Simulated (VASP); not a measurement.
Computed with vdW-DF2, VASP's PBE PAW potentials (set 64) (plane waves; VASP).

The input files of a VASP run:

INCAR:
```
SYSTEM  =  EuO
PREC  =  Accurate; ENCUT  =  520; LREAL  =  .FALSE.
LASPH  =  .TRUE.
EDIFF  =  1E-7; NELM  =  100; ALGO  =  Normal
LMAXMIX  =  6
ISMEAR  =  -5
GGA  =  ML; LUSE_VDW  =  .TRUE.; AGGAC  =  0.0
ZAB_VDW  =  -1.8867
ISIF  =  2
LWAVE  =  .FALSE.; LCHARG  =  .TRUE.; LORBIT  =  11
NEDOS  =  601
```

### POSCAR
```
EuO
1
    0.0000000000     2.5422519330     2.5422519330
    2.5422519330     0.0000000000     2.5422519330
    2.5422519330     2.5422519330     0.0000000000
Eu O
1 1
Direct
  0.0000000000   0.0000000000   0.0000000000
  0.5000000000   0.5000000000   0.5000000000
```

KPOINTS:
```
Automatic mesh
0
Gamma
10 10 10
0 0 0
```

POTCAR, in this order: Eu_2 O (PBE.64 set). Program: vasp_std.

The 4f electrons are frozen in the core of the lanthanide potential, so 4f levels, which can set the real gap, and their magnetism are missing.

Question: What does the run give for the energy per atom (σ→0), band gap (on the k-mesh)?

Answer: 
| Item | Result |
|---|---|
| energy per atom (σ→0) | -4.584 eV/atom |
| band gap (on the k-mesh) | 2.96 eV |

OSZICAR:
```
...
DAV:   9    -0.916804710125E+01    0.44141E-03   -0.24138E-03  1432   0.568E-01    0.179E-01
DAV:  10    -0.916838496605E+01   -0.33786E-03   -0.10314E-03  1459   0.444E-01    0.991E-02
DAV:  11    -0.916839268866E+01   -0.77226E-05   -0.90690E-05  1567   0.124E-01    0.248E-02
DAV:  12    -0.916839765683E+01   -0.49682E-05   -0.10446E-05  1151   0.463E-02    0.354E-03
DAV:  13    -0.916839810080E+01   -0.44397E-06   -0.83886E-07  1259   0.117E-02    0.124E-03
DAV:  14    -0.916839828123E+01   -0.18043E-06   -0.24338E-07  1148   0.706E-03    0.344E-04
DAV:  15    -0.916839828868E+01   -0.74485E-08   -0.38997E-08  1148   0.282E-03
   1 F= -.91683983E+01 E0= -.91683983E+01  d E =0.000000E+00
```

The compound is EuO in the rock salt structure. It was relaxed first.
